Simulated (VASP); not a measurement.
A cell of NiO (rock salt, AFM-II order) near equilibrium:

```yaml
crystal:
  lattice:
    - [4.18666, 2.08900, 2.08900]
    - [2.08900, 4.18666, 2.08900]
    - [2.08900, 2.08900, 4.18666]
  atoms:
    - { symbol: Ni, position: [0.00000, 0.00000, 0.00000], spin: 1.4 }
    - { symbol: Ni, position: [0.50000, 0.50000, 0.50000], spin: -1.4 }
    - { symbol: O, position: [0.25000, 0.25000, 0.25000] }
    - { symbol: O, position: [0.75000, 0.75000, 0.75000] }
```

The numbers are results of PBE GGA, VASP's PBE PAW potentials (set 64) (plane waves; VASP), not measurements.

```csv
run,ΔE (meV/atom),σxx,σyy,σzz,"largest shear component, with its sign (GPa)",largest force (eV/Å),gap (eV)
as it is,0.0,-0.19,-0.19,-0.19,-0.12,0.000,0.94
after one change,7.5,-0.24,1.57,-0.24,-0.13,0.633,0.74
```
Stress is in GPa, positive when the cell is compressed; gaps are those on the k-mesh, and 0.00 means metallic.

Name the change that produced these shifts.
(A) uniaxial strain of +1.5 % along y
(B) atom 1 (Ni) moved by 0.050 Å along x
(C) atom 4 (O) moved by 0.100 Å along y
(D) uniaxial strain of +1.5 % along z

C, atom 4 (O) moved by 0.100 Å along y

The compound is NiO in the rock salt, AFM-II order structure. The spin order is the one that the start imposed; others were not tried in this run.
